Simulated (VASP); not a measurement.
Computed with PBE GGA, VASP's PBE PAW potentials (set 64) (plane waves; VASP).

The input files of a VASP run:

File KPOINTS:
```
Automatic mesh
0
Gamma
8 8 8
0 0 0
```

**INCAR**
```
ISMEAR=-1
ALGO=Normal   # blocked Davidson
SYSTEM=CsBr
LCHARG=F
GGA=PE
SIGMA=0.01   # width (eV)
LREAL=F   # projection in real space or not
LMAXMIX=4   # l cut-off of mixed one-centre charges
EDIFF=1E-6
LASPH=T   # aspherical one-centre terms
PREC=Accurate
ENCUT=300   # plane-wave cut-off (eV)
LWAVE=F
NELM=100
ISIF=2   # forces and stress, cell fixed
```

**POSCAR**
```
CsBr
1
    4.2900000000     0.0000000000     0.0000000000
    0.0000000000     4.2900000000     0.0000000000
    0.0000000000     0.0000000000     4.2900000000
Cs Br
1 1
Direct
 -0.0080440000   0.0008240000  -0.0032340000
  0.5080440000   0.4991760000   0.5032340000
```

POTCAR, in this order: Cs_sv Br (PBE.64 set). Program: vasp_std.

What VASP printed:

**OSZICAR**
```
       N       E                     dE             d eps       ncg     rms          rms(c)
DAV:   1     0.747297087850E+02    0.74730E+02   -0.49276E+03  6248   0.745E+02
DAV:   2    -0.128073393996E+01   -0.76010E+02   -0.71404E+02  9448   0.153E+02
DAV:   3    -0.622531131129E+01   -0.49446E+01   -0.49312E+01  7896   0.446E+01
DAV:   4    -0.626675261302E+01   -0.41441E-01   -0.41427E-01  7304   0.501E+00
DAV:   5    -0.626712177946E+01   -0.36917E-03   -0.36912E-03  7888   0.447E-01    0.179E+00
DAV:   6    -0.603771087088E+01    0.22941E+00   -0.34754E-01  7068   0.305E+00    0.111E+00
DAV:   7    -0.600065262387E+01    0.37058E-01   -0.17723E-01  7860   0.219E+00    0.590E-01
DAV:   8    -0.600345002810E+01   -0.27974E-02   -0.11277E-02  7516   0.744E-01    0.903E-02
DAV:   9    -0.600380304947E+01   -0.35302E-03   -0.19584E-03  7548   0.277E-01    0.750E-02
DAV:  10    -0.600386320896E+01   -0.60159E-04   -0.12946E-04  7516   0.919E-02    0.132E-02
DAV:  11    -0.600386912598E+01   -0.59170E-05   -0.30311E-05  7492   0.346E-02    0.433E-03
DAV:  12    -0.600386889387E+01    0.23212E-06   -0.53095E-06  7712   0.147E-02
   1 F= -.60038689E+01 E0= -.60038689E+01  d E =-.736506E-12
```

File OUTCAR:
```
------------------------ aborting loop because EDIFF is reached ----------------------------------------
  FORCE on cell =-STRESS in cart. coord.  units (eV):
  Direction    XX          YY          ZZ          XY          YZ          ZX
  --------------------------------------------------------------------------------------
  Total        0.5122061      0.5165932      0.5162091     -0.0022364     -0.0009185      0.0087884
  in kB       10.3940178     10.4830426     10.4752495     -0.0453830     -0.0186379      0.1783404
  external PRESSURE =      10.4507700 kB  Pullay stress =       0.0000000 kB
  volume of cell :       78.95
      direct lattice vectors                 reciprocal lattice vectors
     4.290000000  0.000000000  0.000000000     0.233100233  0.000000000  0.000000000
     0.000000000  4.290000000  0.000000000     0.000000000  0.233100233  0.000000000
     0.000000000  0.000000000  4.290000000     0.000000000  0.000000000  0.233100233
 POSITION                                       TOTAL-FORCE (eV/Angst)
 -----------------------------------------------------------------------------------
      4.25549      0.00353      4.27613         0.061423     -0.006356      0.024849
      2.17951      2.14147      2.15887        -0.061423      0.006356     -0.024849
 -----------------------------------------------------------------------------------
    total drift:                                0.000964     -0.000163      0.000755
  FREE ENERGIE OF THE ION-ELECTRON SYSTEM (eV)
  ---------------------------------------------------
  free  energy   TOTEN  =        -6.0038688939 eV

  energy  without entropy=       -6.0038688939  energy(sigma->0) =       -6.00386889
```
(Selected blocks of OUTCAR.)

At this cut-off the stress carries a Pulay error, which pulls relaxed volumes low.

The structure is a typed CsBr crystal (Pm-3m). The cell was not relaxed at this level, atoms are displaced from their ideal sites.
